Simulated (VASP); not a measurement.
Here is the system:

```yaml
crystal:
  lattice:
    - [-1.62993, 1.62993, 1.62993]
    - [1.62993, -1.62993, 1.62993]
    - [1.62993, 1.62993, -1.62993]
  atoms:
    - { symbol: Ta, position: [0.00000, 0.00000, 0.00000] }
```

Calculation: LDA (Ceperley-Alder, Perdew-Zunger), VASP's LDA PAW potentials (set 64) (plane waves; VASP). Run with 480 eV cut-off, 18×18×18 Γ-centred mesh, first-order Methfessel-Paxton smearing of 0.10 eV, potentials Ta_pv.

Each row applies one change to this cell, which was relaxed at other settings and keeps the small stress of the first row; at a fixed cut-off the stress holds a Pulay part, so it need not integrate to ΔE exactly. Stress is in GPa, positive when the cell is compressed.

```json
[
 {"change": "none", "ΔE (meV/atom)": "0.0", "σxx": "-0.56", "σyy": "-0.56", "σzz": "-0.56", "largest shear component, with its sign (GPa)": "0.00", "largest force (eV/Å)": "0.000"},
 {"change": "uniaxial strain of +0.5 % along z", "ΔE (meV/atom)": "0.6", "σxx": "-1.48", "σyy": "-1.48", "σzz": "-2.03", "largest shear component, with its sign (GPa)": "0.00", "largest force (eV/Å)": "0.000"},
 {"change": "uniaxial strain of -0.5 % along z", "ΔE (meV/atom)": "0.2", "σxx": "0.38", "σyy": "0.38", "σzz": "0.97", "largest shear component, with its sign (GPa)": "0.00", "largest force (eV/Å)": "0.000"},
 {"change": "uniaxial strain of +1.0 % along z", "ΔE (meV/atom)": "2.1", "σxx": "-2.35", "σyy": "-2.35", "σzz": "-3.49", "largest shear component, with its sign (GPa)": "0.00", "largest force (eV/Å)": "0.000"},
 {"change": "uniaxial strain of -1.0 % along z", "ΔE (meV/atom)": "1.2", "σxx": "1.31", "σyy": "1.31", "σzz": "2.59", "largest shear component, with its sign (GPa)": "0.00", "largest force (eV/Å)": "0.000"},
 {"change": "uniaxial strain of +1.5 % along z", "ΔE (meV/atom)": "4.3", "σxx": "-3.16", "σyy": "-3.16", "σzz": "-4.94", "largest shear component, with its sign (GPa)": "0.00", "largest force (eV/Å)": "0.000"},
 {"change": "uniaxial strain of -1.5 % along z", "ΔE (meV/atom)": "3.1", "σxx": "2.24", "σyy": "2.24", "σzz": "4.27", "largest shear component, with its sign (GPa)": "0.00", "largest force (eV/Å)": "0.000"},
 {"change": "uniaxial strain of +2.0 % along z", "ΔE (meV/atom)": "7.3", "σxx": "-3.92", "σyy": "-3.92", "σzz": "-6.38", "largest shear component, with its sign (GPa)": "0.00", "largest force (eV/Å)": "0.000"},
 {"change": "uniaxial strain of -2.0 % along z", "ΔE (meV/atom)": "5.9", "σxx": "3.19", "σyy": "3.19", "σzz": "5.96", "largest shear component, with its sign (GPa)": "0.00", "largest force (eV/Å)": "0.000"},
 {"change": "uniaxial strain of +2.5 % along z", "ΔE (meV/atom)": "11.1", "σxx": "-4.64", "σyy": "-4.64", "σzz": "-7.79", "largest shear component, with its sign (GPa)": "0.00", "largest force (eV/Å)": "0.000"},
 {"change": "uniaxial strain of -2.5 % along z", "ΔE (meV/atom)": "9.6", "σxx": "4.17", "σyy": "4.17", "σzz": "7.65", "largest shear component, with its sign (GPa)": "0.00", "largest force (eV/Å)": "0.000"},
 {"change": "uniaxial strain of +3.0 % along z", "ΔE (meV/atom)": "15.7", "σxx": "-5.34", "σyy": "-5.34", "σzz": "-9.15", "largest shear component, with its sign (GPa)": "0.00", "largest force (eV/Å)": "0.000"},
 {"change": "uniaxial strain of -3.0 % along z", "ΔE (meV/atom)": "14.2", "σxx": "5.18", "σyy": "5.18", "σzz": "9.39", "largest shear component, with its sign (GPa)": "0.00", "largest force (eV/Å)": "0.000"}
]
```

Failed runs are left out, and for metals the shear rows, which the mesh's noise covers.

The compound is Ta in the bcc structure.
